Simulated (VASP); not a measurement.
Level of theory: optB86b-vdW, VASP's PBE PAW potentials (set 64) (plane waves; VASP).

VASP ran on this input.

INCAR:
```
SYSTEM  =  PbO2
PREC  =  Accurate; ENCUT  =  520; LREAL  =  .FALSE.
LASPH  =  .TRUE.; ICHARG  =  11
EDIFF  =  1E-7; NELM  =  100; ALGO  =  Normal
LMAXMIX  =  4
ISMEAR  =  0; SIGMA  =  0.05
GGA  =  MK; LUSE_VDW  =  .TRUE.; AGGAC  =  0.0
PARAM1  =  0.1234; PARAM2  =  1.0
LWAVE  =  .FALSE.; LCHARG  =  .FALSE.; LORBIT  =  11
```

File POSCAR:
```
PbO2
1.0
  5.0208860601   0.0000000000   0.0000000000
  0.0000000000   5.0208860601   0.0000000000
  0.0000000000   0.0000000000   3.4460332533
Pb O
2 4
Cart
  0.0000000000   0.0000000000   0.0000000000
  2.5104430300   2.5104430300   1.7230166266
  1.5425434706   1.5425434706   0.0000000000
  4.0529865006   0.9678995595   1.7230166266
  0.9678995595   4.0529865006   1.7230166266
  3.4783425895   3.4783425895   0.0000000000
```

**KPOINTS**
```
k-points along high-symmetry lines
10
Line-mode
Reciprocal
  0.000000   0.000000   0.000000 ! GAMMA
  0.000000   0.500000   0.000000 ! X

  0.000000   0.500000   0.000000 ! X
  0.500000   0.500000   0.000000 ! M

  0.500000   0.500000   0.000000 ! M
  0.000000   0.000000   0.000000 ! GAMMA

  0.000000   0.000000   0.000000 ! GAMMA
  0.000000   0.000000   0.500000 ! Z

  0.000000   0.000000   0.500000 ! Z
  0.000000   0.500000   0.500000 ! R

  0.000000   0.500000   0.500000 ! R
  0.500000   0.500000   0.500000 ! A

  0.500000   0.500000   0.500000 ! A
  0.000000   0.000000   0.500000 ! Z

  0.000000   0.500000   0.000000 ! X
  0.000000   0.500000   0.500000 ! R

  0.500000   0.500000   0.000000 ! M
  0.500000   0.500000   0.500000 ! A
```

POTCAR, in this order: Pb_d O (PBE.64 set). Program: vasp_std. Read from the step before: CHGCAR.

The resulting files:

File OUTCAR:
```
 ion  position               nearest neighbor table
   1  0.000  0.000  0.000-   3 2.18   6 2.18   5 2.20   4 2.20   4 2.20   5 2.20   2 3.95   2 3.95
                             2 3.95   2 3.95   2 3.95   2 3.95   2 3.95   2 3.95
   2  0.500  0.500  0.500-   4 2.18   5 2.18   3 2.20   6 2.20   3 2.20   6 2.20   1 3.95   1 3.95
                             1 3.95   1 3.95   1 3.95   1 3.95   1 3.95   1 3.95
   3  0.307  0.307  0.000-   1 2.18   2 2.20   2 2.20
   4  0.807  0.193  0.500-   2 2.18   1 2.20   1 2.20
   5  0.193  0.807  0.500-   2 2.18   1 2.20   1 2.20
   6  0.693  0.693  0.000-   1 2.18   2 2.20   2 2.20
  LATTYP: Found a simple tetragonal cell.
 ALAT       =     5.0208860601
 C/A-ratio  =     0.6863396644
 Subroutine PRICEL returns:
 Original cell was already a primitive cell.
 Subroutine GETGRP returns: Found 16 space group operations
The static configuration has the point symmetry D_2h.
 The point group associated with its full space group is D_4h.
The dynamic configuration has the point symmetry D_2h.
 Subroutine INISYM returns: Found 16 space group operations
   k-points           NKPTS =     90   k-points in BZ     NKDIM =     90   number of bands    NBANDS=     31
   number of dos      NEDOS =    301   number of ions     NIONS =      6
   total plane-waves  NPLWV =  44800
   dimension x,y,z NGX =    40 NGY =   40 NGZ =   28
   dimension x,y,z NGXF=    80 NGYF=   80 NGZF=   56
   ions per type =               2   4
   PREC   = accura    normal or accurate (medium, high low for compatibility)
   ISTART =      0    job   : 0-new  1-cont  2-samecut
   ICHARG =     11    charge: 1-file 2-atom 10-const
   ISPIN  =      1    spin polarized calculation?
   LNONCOLLINEAR =      F non collinear calculations
   LSORBIT =      F    spin-orbit coupling
   INIWAV =      1    electr: 0-lowe 1-rand  2-diag
   ENCUT  =  520.0 eV  38.22 Ry    6.18 a.u.   9.34  9.34  6.41*2*pi/ulx,y,z
   NELM   =    100;   NELMIN=  2; NELMDL= -5     # of ELM steps
   EDIFF  = 0.1E-06   stopping-criterion for ELM
   LREAL  =      F    real-space projection
   NLSPLINE    = F    spline interpolate recip. space projectors
   LMAXMIX     =    4 max onsite mixed and CHGCAR
   VOSKOWN=      0    Vosko Wilk Nusair interpolation
   EDIFFG = 0.1E-05   stopping-criterion for IOM
   NSW    =      0    number of steps for IOM
   NBLOCK =      1;   KBLOCK =      1    inner block; outer block
   IBRION =     -1    ionic relax: 0-MD 1-quasi-New 2-CG
   NFREE  =      0    steps in history (QN), initial steepest desc. (CG)
   ISIF   =      2    stress and relaxation
   ISYM   =      2    0-nonsym 1-usesym 2-fastsym
   TEIN   =    0.0    initial temperature
   TEBEG  =    0.0;   TEEND  =   0.0 temperature during run
   SMASS  =  -3.00    Nose mass-parameter (am)
   PSTRESS=    0.0 pullay stress
   NELECT =      52.0000    total number of electrons
   EFERMI =   0.00;   METHOD = LEGACY
   ISMEAR =     0;   SIGMA  =   0.05  broadening in eV -4-tet -1-fermi 0-gaus
   IALGO  =     38    algorithm
   LDIAG  =      T    sub-space diagonalisation (order eigenvalues)
   IMIX   =      4    mixing-type and parameters
     AMIX     =   0.40;   BMIX     =  1.00
     AMIX_MAG =   1.60;   BMIX_MAG =  1.00
     AMIN     =   0.10
   GGA     = MK    functional components
   VOSKOWN =     0    Vosko Wilk Nusair interpolation
   LHFCALC =     F    Hartree Fock is set to
   LHFONE  =     F    Hartree Fock one center treatment
   AEXX    =    0.0000 exact exchange contribution
   LUSE_VDW   =     T    switch on vdW DFT
   IVDW    =     0    specifies the selected vdW correction
   LEPSILON=     F    determine dielectric tensor
   LRPA    =     F    only Hartree local field effects (RPA)
  energy-cutoff  :      520.00
  volume of cell :       86.87
      direct lattice vectors                 reciprocal lattice vectors
     5.020886060  0.000000000  0.000000000     0.199168033  0.000000000  0.000000000
     0.000000000  5.020886060  0.000000000     0.000000000  0.199168033  0.000000000
     0.000000000  0.000000000  3.446033253     0.000000000  0.000000000  0.290188726
 k-point     1 :   0.0000 0.0000 0.0000  plane waves:    2401
...
```

**OSZICAR**
```
       N       E                     dE             d eps       ncg     rms          rms(c)
DAV:   1     0.684237692894E+03    0.68424E+03   -0.26456E+04  5587   0.205E+03
DAV:   2     0.722954647076E+02   -0.61194E+03   -0.59248E+03  6114   0.554E+02
DAV:   3    -0.150469211527E+02   -0.87342E+02   -0.85364E+02  7110   0.227E+02
DAV:   4    -0.191321161064E+02   -0.40852E+01   -0.40566E+01  6641   0.511E+01
DAV:   5    -0.193135500496E+02   -0.18143E+00   -0.18138E+00  7702   0.106E+01
DAV:   6    -0.193188828837E+02   -0.53328E-02   -0.53327E-02  7256   0.168E+00
DAV:   7    -0.193190606008E+02   -0.17772E-03   -0.17772E-03  7963   0.255E-01
DAV:   8    -0.193190619673E+02   -0.13665E-05   -0.13667E-05  7283   0.260E-02
DAV:   9    -0.193190619952E+02   -0.27880E-07   -0.27740E-07  5727   0.384E-03
   1 F= -.19319062E+02 E0= -.19318325E+02  d E =-.147311E-02
```

**OUTCAR**
```
 val. band max:        3.7509701681   @ k =   0.1111   0.1111   0.0000

 cond. band min:       3.7987441139   @ k =   0.0000   0.0000   0.1111



 k-point     1 :       0.0000    0.0000    0.0000
  band No.  band energies     occupation
      1     -14.2044      2.00000
      2     -14.1366      2.00000
      3     -12.5177      2.00000
      4     -12.5177      2.00000
      5     -11.6593      2.00000
      6     -11.4792      2.00000
      7     -11.4419      2.00000
      8     -11.4419      2.00000
      9     -11.2876      2.00000
     10     -11.1853      2.00000
     11     -11.1534      2.00000
     12     -11.1252      2.00000
     13     -11.1252      2.00000
     14      -9.0896      2.00000
     15      -4.1737      2.00000
     16       0.5575      2.00000
     17       0.6421      2.00000
     18       0.6421      2.00000
     19       1.7210      2.00000
     20       1.8146      2.00000
     21       2.1232      2.00000
     22       3.0921      2.00000
     23       3.1937      2.00000
     24       3.1937      2.00000
     25       3.2589      2.00000
     26       3.2589      2.00000
     27       3.9033      0.00290
     28       7.8048      0.00000
     29       9.5611      0.00000
     30       9.5611      0.00000
     31      13.3495      0.00000

 k-point     2 :       0.0000    0.0556    0.0000
  band No.  band energies     occupation
      1     -14.1964      2.00000
      2     -14.1313      2.00000
      3     -12.5558      2.00000
      4     -12.5355      2.00000
      5     -11.6175      2.00000
      6     -11.4736      2.00000
      7     -11.4414      2.00000
      8     -11.4414      2.00000
      9     -11.2863      2.00000
     10     -11.1806      2.00000
     11     -11.1542      2.00000
     12     -11.1258      2.00000
     13     -11.1257      2.00000
     14      -9.1009      2.00000
     15      -4.1545      2.00000
     16       0.4958      2.00000
     17       0.5684      2.00000
     18       0.6560      2.00000
...
```

The density is held fixed in this step, so its total energy and stress have no physical meaning. Unless said otherwise, spin-orbit coupling is left out, though it shifts the bands of the heavy elements here.

The compound is PbO2 in the rutile structure. It was relaxed first.

The band edges printed in OUTCAR are sorted by the smeared Fermi level and don't give the gap here. The state at 3.7987 eV, listed as the conduction band minimum, is the top of band 26, the last one that 52 electrons fill. Band 27 starts at 3.8143 eV on these k-points. The difference of 0.016 eV is smaller than the smearing, and the k-points are too sparse to tell such a small gap from a band crossing.
